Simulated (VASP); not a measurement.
An input for the unnamed code (written as the equivalent of a VASP run, and not itself run):

Unnamed-code input:
```yaml
crystal:
  lattice:
    - [3.4363390, 0.0000000, 0.0000000]
    - [0.0000000, 5.2004845, 0.0000000]
    - [0.0000000, 0.0000000, 5.7774389]
  atoms:
    - { symbol: Co, position: [0.2500000, 0.0018048, 0.7998220] }
    - { symbol: Co, position: [0.7500000, 0.9981952, 0.2001780] }
    - { symbol: Co, position: [0.7500000, 0.4981952, 0.2998220] }
    - { symbol: Co, position: [0.2500000, 0.5018048, 0.7001780] }
    - { symbol: As, position: [0.2500000, 0.2001419, 0.4126566] }
    - { symbol: As, position: [0.7500000, 0.7998581, 0.5873434] }
    - { symbol: As, position: [0.7500000, 0.2998581, 0.9126566] }
    - { symbol: As, position: [0.2500000, 0.7001419, 0.0873434] }
kpoints:
  mp_grid: { grid: [8, 6, 5] }
hamiltonian:
  xc: pbesol
  pseudopotentials: { kind: paw }
magnetization: { spin_polarized: true }
scf:
  occupations: { method: methfessel_paxton, width: 0.1 }
  max_iter: 100
relax:
  max_steps: 60
  f_tol: 0.02
  cell: {}
output: { forces: true, stress: true, eigenvalues: true }
```

**Question.** Translate this input to VASP (INCAR, KPOINTS, POSCAR, choice of POTCAR).

**Answer.** This is not unique; one that fits is 
### POSCAR
```
CoAs
1.0
  3.4363389738   0.0000000000   0.0000000000
  0.0000000000   5.2004845418   0.0000000000
  0.0000000000   0.0000000000   5.7774388649
Co As
4 4
Cart
  0.8590847434   0.0093855953   4.6209224802
  2.5772542303   5.1910989465   1.1565163847
  2.5772542303   2.5908566756   1.7322030477
  0.8590847434   2.6096278662   4.0452358172
  0.8590847434   1.0408350906   2.3840982487
  2.5772542303   4.1596494512   3.3933406162
  2.5772542303   1.5594071803   5.2728176811
  0.8590847434   3.6410773615   0.5046211838
```

KPOINTS:
```
Automatic mesh
0
Gamma
8 6 5
0 0 0
```

### INCAR
```
SYSTEM  =  CoAs
LWAVE  =  F
EDIFFG  =  -0.02   ! ionic stop
NSW  =  60
LORBIT  =  10
LCHARG  =  F
GGA  =  PS   ! PBEsol
LASPH  =  T   ! aspherical one-centre terms
LMAXMIX  =  4
ENCUT  =  400   ! plane-wave cut-off (eV)
PREC  =  Accurate
ALGO  =  Normal   ! blocked Davidson
ISPIN  =  2
SIGMA  =  0.1   ! width (eV)
ISIF  =  3   ! ions, shape and volume
EDIFF  =  1E-6   ! SCF stop (eV)
LREAL  =  F   ! projection in real space or not
MAGMOM  =  ...
ISMEAR  =  1   ! Methfessel-Paxton
NELM  =  100
IBRION  =  2
```

POTCAR, in this order: Co As (PBE.64 set). Program: vasp_std.

What does not carry over: each code has its own PAW files, so the cut-off isn't converted (ENCUT is set for VASP's; basis.ecutwfc is left out, and the unnamed code then takes the one that its files recommend); the unnamed code stops its SCF on the density residual and VASP on the energy change (EDIFF).

The compound is CoAs in the sg62 structure. This run relaxes it. The VASP run started spin-polarised (the starting moments are left out of both inputs here) and ended essentially non-magnetic, with 0.001 μB per Co. Symmetry was kept, so distortions that lower it aren't found. The start is the result of an earlier pass.
